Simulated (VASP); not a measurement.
OSZICAR of a VASP run on Mg$_{3}$Sb$_{2}$ (space group P-3m1):

### OSZICAR
```
       N       E                     dE             d eps       ncg     rms          rms(c)
DAV:   1     0.440657298109E+02    0.44066E+02   -0.45391E+03   288   0.816E+02
DAV:   2    -0.139298438701E+02   -0.57996E+02   -0.52428E+02   364   0.129E+02
DAV:   3    -0.176859776109E+02   -0.37561E+01   -0.37006E+01   384   0.368E+01
DAV:   4    -0.177428187130E+02   -0.56841E-01   -0.56793E-01   344   0.534E+00
DAV:   5    -0.177437917868E+02   -0.97307E-03   -0.97295E-03   356   0.806E-01    0.473E+00
DAV:   6    -0.171692874652E+02    0.57450E+00   -0.79216E-01   304   0.408E+00    0.285E+00
DAV:   7    -0.170411167480E+02    0.12817E+00   -0.49290E-01   348   0.329E+00    0.105E+00
DAV:   8    -0.170357544148E+02    0.53623E-02   -0.26820E-02   304   0.994E-01    0.615E-02
DAV:   9    -0.170356152865E+02    0.13913E-03   -0.10808E-03   352   0.221E-01    0.252E-02
DAV:  10    -0.170356183001E+02   -0.30136E-05   -0.60923E-05   336   0.539E-02    0.180E-02
DAV:  11    -0.170356200725E+02   -0.17724E-05   -0.75141E-06   344   0.177E-02    0.809E-03
DAV:  12    -0.170356196483E+02    0.42416E-06   -0.87962E-07   204   0.605E-03
   1 F= -.17035620E+02 E0= -.17035156E+02  d E =-.170356E+02
       N       E                     dE             d eps       ncg     rms          rms(c)
DAV:   1    -0.170358764932E+02   -0.25642E-03   -0.34598E-03   340   0.324E-01    0.320E-02
DAV:   2    -0.170358197568E+02    0.56736E-04   -0.15485E-04   324   0.829E-02    0.176E-02
DAV:   3    -0.170357953534E+02    0.24403E-04   -0.55969E-05   352   0.387E-02    0.394E-03
DAV:   4    -0.170357948639E+02    0.48950E-06   -0.42642E-06   312   0.129E-02
   2 F= -.17035795E+02 E0= -.17035280E+02  d E =-.175216E-03
```

Which electronic solver shows in the log?

It is blocked Davidson (ALGO = Normal, or the opening steps of other solvers). The INCAR had ALGO = Normal.

Can the final energy be trusted as converged?

The calculation finished and met its thresholds. It stopped with EDIFF = 1E-6, NELM = 100, NSW = 60 and EDIFFG = -0.02 after 2 ionic steps (LDA (Ceperley-Alder, Perdew-Zunger), plane waves, VASP's LDA PAW potentials (set 64)).

The structure comes from a computed database's Mg3Sb2 entry (P-3m1); how it stands against other phases isn't given here. This run relaxes it. Symmetry was kept, so distortions that lower it aren't found. The start is the result of an earlier pass.
